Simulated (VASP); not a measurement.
**Si3As: relaxation of cell and atoms with PBE**

Crystal: Si3As.

```xyz
4
Lattice="4.2023 0.0000 0.0000 -2.1011 3.6393 0.0000 0.0000 0.0000 4.4874" Properties=species:S:1:pos:R:3 pbc="T T T"
Si    0.0000    0.0000    2.2437
Si    0.0000    2.4262    0.0000
Si    2.1011    1.2131    0.0000
As    0.0000    0.0000    0.0000
```

The cell was built by a generator and needn't be a form met in nature.

The cell isn't the ideal one: species swapped into the Li3N type (P6/mmm, No. 191).

* Program: VASP 6.6.1
* Task: relaxation of cell and atoms
* Functional: PBE
* Potentials or basis: VASP PAW PBE potentials, release 64 (Si, As)
* Cutoff: 600 eV
* k mesh: 6 × 6 × 4
* Occupations: gaussian, width 0.1 eV
* Spin: no spin polarisation
* Dipole correction: no
* Further INCAR settings: ALGO = Fast; EDIFF = 1e-06; IBRION = 2; EDIFFG = -0.04; NSW = 90; ISIF = 3

- Relaxed volume: 23.41 Å³/atom
- Relaxed cell: a = 4.707 Å, b = 4.707 Å, c = 4.879 Å, α = 90.00°, β = 90.00°, γ = 120.00°
- Space group after relaxing (to 0.05 Å): P6/mmm (No. 191)
- Energy gained by relaxing: 383.1 meV/atom
- Ionic steps: 6
- Pressure after relaxing: -0.2 GPa
- Band gap on the k mesh: none (metal or under the smearing width)

Step by step:
```
step  energy change (eV)  largest force (eV/Å)  pressure (GPa)  volume (Å³)
   1              0.0000                0.0000           25.30        68.63
   2             -1.4347                0.0000           -2.88        99.20
   3             -1.4944                0.0000            0.50        92.11
   4             -1.4954                0.0000            0.05        92.93
   5             -1.5324                0.0000           -0.20        93.61
   6             -1.5325                0.0000           -0.21        93.64
```

Final structure:
```
CELL_PARAMETERS angstrom
4.70749 0.00000 0.00000
-2.35375 4.07681 0.00000
0.00000 0.00000 4.87907
ATOMIC_POSITIONS crystal
Si 0.00000 0.00000 0.50000
Si 0.33333 0.66667 0.00000
Si 0.66667 0.33333 0.00000
As 0.00000 0.00000 0.00000
```

Levels at points of the mesh, in eV from the Fermi level:
| k point | band 5 | band 6 | band 7 | band 8 | band 9 | band 10 | band 11 | band 12 |
| --- | --- | --- | --- | --- | --- | --- | --- | --- |
| (0.00, 0.00, 0.00) | -4.07 | -4.07 | -3.00 | -2.43 | -2.43 | 0.58 | 2.02 | 2.02 |
| (0.50, 0.00, 0.00) | -4.95 | -4.92 | -0.79 | -0.20 | 1.22 | 1.52 | 1.70 | 2.15 |
| (0.00, 0.00, 0.50) | -3.76 | -2.87 | -2.32 | -2.32 | -0.71 | 0.32 | 0.32 | 1.47 |
| (0.50, 0.00, 0.50) | -5.26 | -3.08 | -0.31 | 0.29 | 1.50 | 1.83 | 1.91 | 2.68 |

It took 97 s on 1 thread of Intel(R) Xeon(R) Platinum 8488C (Sapphire Rapids) (shared host), peak memory 0.21 GiB.

Caveat: the volume moved by over 15 % at a fixed basis, so the end points are rough.
